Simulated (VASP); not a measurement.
Here is the system:

```
CaB6
1.0
    4.13844     0.00000     0.00000
    0.00000     4.13844     0.00000
    0.00000     0.00000     4.13844
Ca B
1 6
Direct
  0.00657   0.99681   0.99594
  0.20206   0.49025   0.49915
  0.80082   0.50403   0.49837
  0.50204   0.20478   0.49587
  0.49719   0.79742   0.50839
  0.49527   0.49871   0.19859
  0.49606   0.50799   0.80369
```

All values below come from PBE GGA, VASP's PBE PAW potentials (set 64) (plane waves; VASP). Run with 400 eV cut-off, 6×6×6 Γ-centred mesh, Fermi-Dirac smearing of 0.10 eV, potentials Ca_sv B.

At this cut-off the stress carries a Pulay error, which pulls relaxed volumes low.

Problem. What does the run give for the energy per atom (σ→0), pressure, largest force?

Solution. 
```yaml
energy per atom (σ→0): -6.420 eV/atom
pressure: 1.09 GPa
largest_force: 0.04309 Ry/bohr
```

The absolute energy has meaning only against runs of the same code, potentials and settings.

The structure comes from a computed database's CaB6 entry; how it stands against other phases isn't given here. The cell was not relaxed at this level, atoms are displaced from their ideal sites.
